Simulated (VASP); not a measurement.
An input for Quantum ESPRESSO's pw.x (written as the equivalent of a VASP run, and not itself run):

```
&CONTROL
  calculation = 'scf'
  pseudo_dir = './pseudo'
  outdir = './out'
  tprnfor = .true.
  tstress = .true.
/
&SYSTEM
  ibrav = 0
  nat = 2
  ntyp = 2
  ecutwfc = 84
  occupations = 'smearing'
  smearing = 'methfessel-paxton'
  degauss = 0.00735
  input_dft = 'pbe'
/
&ELECTRONS
  conv_thr = 7.3e-09
  electron_maxstep = 100
/
ATOMIC_SPECIES
  Ti 47.867 Ti.upf
  Al 26.982 Al.upf
CELL_PARAMETERS angstrom
     2.8233482    0.0000000    0.0000000
     0.0000000    2.8233482    0.0000000
     0.0000000    0.0000000    4.0598173
ATOMIC_POSITIONS crystal
  Ti   0.0000000  0.0000000  0.0000000
  Al   0.5000000  0.5000000  0.4876842
K_POINTS automatic
  12 12 8 0 0 0
```

**Question.** Translate this input to VASP (INCAR, KPOINTS, POSCAR, choice of POTCAR).

**Answer.** One answer among several that fit: 
**KPOINTS**
```
Automatic mesh
0
Gamma
12 12 8
0 0 0
```

**POSCAR**
```
TiAl
1
    2.8233481733     0.0000000000     0.0000000000
    0.0000000000     2.8233481733     0.0000000000
    0.0000000000     0.0000000000     4.0598172652
Ti Al
1 1
Direct
  0.0000000000   0.0000000000   0.0000000000
  0.5000000000   0.5000000000   0.4876841747
```

**INCAR**
```
! general
SYSTEM =TiAl
PREC   =Accurate
ENCUT  =480
LREAL  =.FALSE.
LASPH  =.TRUE.

! electronic loop
EDIFF  =1E-7
NELM   =100
ALGO   =Normal
LMAXMIX=4

! smearing
ISMEAR =1
SIGMA  =0.1

! functional
GGA    =PE

! ions
ISIF   =2

! output
LWAVE  =.FALSE.
LCHARG =.FALSE.
```

POTCAR, in this order: Ti_sv Al (PBE.64 set). Program: vasp_std.

The two are equivalent in intent, not identical: the potentials are each code's own (VASP's PAW set, PseudoDojo norm-conserving files in pw.x), so ENCUT and ecutwfc are chosen apart and not converted; conv_thr bounds pw.x's estimated SCF error, while EDIFF bounds the energy change between steps.

The compound is TiAl in the L1_0 structure. This cell was strained or had an atom moved on purpose.
